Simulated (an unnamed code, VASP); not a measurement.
# TeP2 in VASP and in the unnamed code

```
Te P
1.0
     1.79902   -5.93238    0.00000
     1.79902    5.93238    0.00000
     0.00000    0.00000    2.95373
Te P
1 2
Direct
  0.50000 0.50000 0.00000
  0.81363 0.18637 0.00000
  0.18637 0.81363 0.00000
```

Alike in both runs: task relaxation of cell and atoms; functional PBE; k mesh 6 × 6 × 6; occupations gaussian, width 0.1 eV; no spin polarisation.

|  | VASP | unnamed code |
| --- | --- | --- |
| version | VASP 6.6.1 | unnamed code |
| potentials or method | VASP PAW PBE potentials, release 64 (Te, P) | scalar-relativistic, plane waves, PAW |
| plane-wave cutoff (eV) | 600 | 420 |
| valence electrons in the cell | 16 | 26 |

|  | VASP | unnamed code | unnamed code less VASP |
| --- | --- | --- | --- |
| gap on the k mesh at the Fermi level, each at its own relaxed structure (eV) | none | none | - |
| relaxed volume (Å³/atom) | 24.70 | 24.72 | +0.014 |
| relaxed cell length with the largest relative difference (Å) | 2.778 | 2.781 | +0.0028 |
| energy change over the relaxation (meV/atom) | -165 | -160 | +5.4 |

A gap of «none» marks a metal or a gap that the smearing closes. The two sets of potentials don't hold the same shells in valence.

Caveats: the volume moved by over 15 % (VASP); this functional lacks dispersion, which binds the layers, so the pressure and a relaxed spacing across them are unreliable, and here the layers came unbound. Spin-orbit coupling is left out, which matters for the levels of Te.

Cost of the runs:

|  | VASP | unnamed code |
| --- | --- | --- |
| wall time | not given | 42 s |
| run on | 1 core | 1 thread |
| processor | Intel Xeon 6975P-C (Granite Rapids) | AMD EPYC 7B13 (Zen 3) |
| launch command | `mpirun -np 1 vasp_std > vasp.out` | `dft run input.yaml --threads 1 --pin off --max-ram 2560MiB --backend cpu --events-out ev --progress --plain --runs-dir out` |

Each run was timed once on a shared host, so it is rough. The unnamed code's time covers its whole relaxation, of 15 steps. The unnamed code was a development build. These times show the scale of the cost.
